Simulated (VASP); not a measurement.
Level of theory: PBEsol GGA, VASP's PBE PAW potentials (set 64) (plane waves; VASP).

A VASP calculation is set up with these files.

**POSCAR**
```
Y
1.0
  1.6816370793  -2.9126812014   0.0000000000
  1.6816370793   2.9126812014   0.0000000000
  0.0000000000   0.0000000000   5.2911985354
Y
2
Direct
  0.3333330000   0.6666670000   0.2500000000
  0.6666670000   0.3333330000   0.7500000000
```

### INCAR
```
! general
SYSTEM   =  Y
PREC     =  Accurate
ENCUT    =  500
LREAL    =  F
LASPH    =  T

! electronic loop
EDIFF    =  1E-6
NELM     =  100
ALGO     =  Normal
LMAXMIX  =  4

! smearing
ISMEAR   =  1
SIGMA    =  0.1

! functional
GGA      =  PS

! ions
IBRION   =  2
NSW      =  40
ISIF     =  3
EDIFFG   =  -0.02
PSTRESS  =  200

! output
LWAVE    =  F
LCHARG   =  F
```

File KPOINTS:
```
K-points
0
Gamma
12 12 7
```

POTCAR, in this order: Y_sv (PBE.64 set). Program: vasp_std.

Energy and stress use the plane-wave basis of the starting cell.

Q: Predict the energy per atom (σ→0), volume per atom, band gap (on the k-mesh).

A: 
The energy per atom (σ→0) is -6398 meV/atom and the band gap (on the k-mesh) comes out as none (metal, semimetal or under 0.01 eV). The volume per atom is 22.94 Å³/atom.

**OSZICAR**
```
...
       N       E                     dE             d eps       ncg     rms          rms(c)
DAV:   1    -0.127971334152E+02   -0.49525E-03   -0.49602E-02  2294   0.184E+00    0.156E-01
DAV:   2    -0.127965377184E+02    0.59570E-03   -0.16125E-03  2623   0.290E-01    0.106E-01
DAV:   3    -0.127962933093E+02    0.24441E-03   -0.65926E-04  2840   0.200E-01    0.611E-02
DAV:   4    -0.127962943071E+02   -0.99780E-06   -0.18532E-05  2624   0.333E-02    0.235E-02
DAV:   5    -0.127962932639E+02    0.10431E-05   -0.31096E-06  2066   0.141E-02    0.201E-03
DAV:   6    -0.127962932631E+02    0.86266E-09   -0.19520E-07  1189   0.418E-03
   6 F= -.70690894E+01 E0= -.70691862E+01  d E =-.287882E-03
```

The compound is Y in the hcp structure. This run relaxes it under an external pressure of 20 GPa. Symmetry was kept, so distortions that lower it aren't found.
